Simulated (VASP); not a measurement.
These are PBE GGA with D3 dispersion (Becke-Johnson damping), VASP's PBE PAW potentials (set 64) (plane waves; VASP) values and carry that method's errors.

A VASP calculation is set up with these files.

**KPOINTS**
```
K-points
0
Gamma
  12 12 1
0 0 0
```

**POSCAR**
```
SnS2 monolayer
1.0
  3.6652241769   0.0000000000   0.0000000000
 -1.8326120885   3.1741775274   0.0000000000
  0.0000000000   0.0000000000  18.6350782159
S Sn
2 1
Cartesian
  1.8326139210   1.0580581177   7.8670591599
 -0.0000018326   2.1161194097  10.7680190560
  0.0000000000   0.0000000000   9.3175391079
```

**INCAR**
```
SYSTEM = SnS2 monolayer
PREC = Normal; ENCUT = 400; LREAL = .FALSE.
LASPH = .TRUE.
EDIFF = 1E-5; NELM = 100; NELMIN = 4
ALGO = Normal; LMAXMIX = 4
ISMEAR = 0; SIGMA = 0.05
GGA = PE; IVDW = 12
IBRION = 2; NSW = 50; ISIF = 4
EDIFFG = -0.03
LWAVE = .TRUE.; LCHARG = .FALSE.
```

POTCAR, in this order: S Sn_d (PBE.64 set). Program: vasp_std.

Problem. Predict the energy per atom (σ→0), dispersion energy.

Solution. 
* **energy per atom (σ→0)**: -4.635 eV/atom
* **dispersion energy**: -0.698 eV

### OSZICAR
```
...
DAV:   5    -0.132061800575E+02   -0.44254E-04   -0.18390E-04   810   0.118E-01    0.245E-02
DAV:   6    -0.132062222010E+02   -0.42143E-04   -0.12772E-05   649   0.323E-02    0.980E-03
DAV:   7    -0.132062838740E+02   -0.61673E-04   -0.91104E-06   678   0.233E-02    0.324E-03
DAV:   8    -0.132063472238E+02   -0.63350E-04   -0.12950E-05   688   0.174E-02    0.559E-03
DAV:   9    -0.132063872986E+02   -0.40075E-04   -0.82431E-06   711   0.127E-02    0.310E-03
DAV:  10    -0.132064013662E+02   -0.14068E-04   -0.23982E-06   714   0.715E-03    0.992E-04
DAV:  11    -0.132064053272E+02   -0.39610E-05   -0.73310E-07   711   0.455E-03
   7 F= -.13904531E+02 E0= -.13904531E+02  d E =-.101998E-02
```

The cell is a sheet with vacuum, built from SnS2 (1T layered).
